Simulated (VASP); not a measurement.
A (001) film of ZnS (zinc blende) is held to a substrate: the a axis is strained and b keeps its length, while the normal axis and the ions relax (no surfaces; a periodic cell). The unstrained cell:

```
CELL_PARAMETERS angstrom
      3.74867     0.00000     0.00000
      0.00000     3.74867     0.00000
      0.00000     0.00000     5.29389
ATOMIC_POSITIONS crystal
  Zn 0.00000 0.00000 0.00000
  Zn 0.50000 0.50000 0.50000
  S  0.50000 0.00000 0.25000
  S  0.00000 0.50000 0.75000
```

Method: LDA (Ceperley-Alder, Perdew-Zunger), VASP's LDA PAW potentials (set 64) (plane waves; VASP 6.6.1). The films relaxed at 500 eV, and energies and bands are at 400 eV on a 6×6×4 Γ-centred mesh. The normal strain counts from the bulk cell relaxed at the lower cut-off; gaps come from mesh and path in this cell's own zone, into which the crystal's zone is folded, and 0.00 means none. mBJ runs use the same cells.

| strain along a (%) | strain along the normal (%) | E over the lowest row (meV/atom) | gap, LDA (eV) | gap, mBJ (eV) |
|---|---|---|---|---|
| -2 | … | … | … | … |
| -1 | +0.74 | 0.1 | 2.12 | 3.88 |
| +1 | -0.49 | 0.0 | 2.10 | 3.87 |
| +2 | … | … | … | … |

Task: Complete the blanks.

Result: 
- -2, strain along the normal (%): +1.33
- -2, E over the lowest row (meV/atom): 2.1
- -2, gap, LDA (eV): 2.09
- -2, gap, mBJ (eV): 3.85
- +2, strain along the normal (%): -1.10
- +2, E over the lowest row (meV/atom): 1.7
- +2, gap, LDA (eV): 2.06
- +2, gap, mBJ (eV): 3.82

Runs of the series that failed, ran out of time, didn't relax or are held back are left out.

The compound is ZnS in the zinc blende structure.
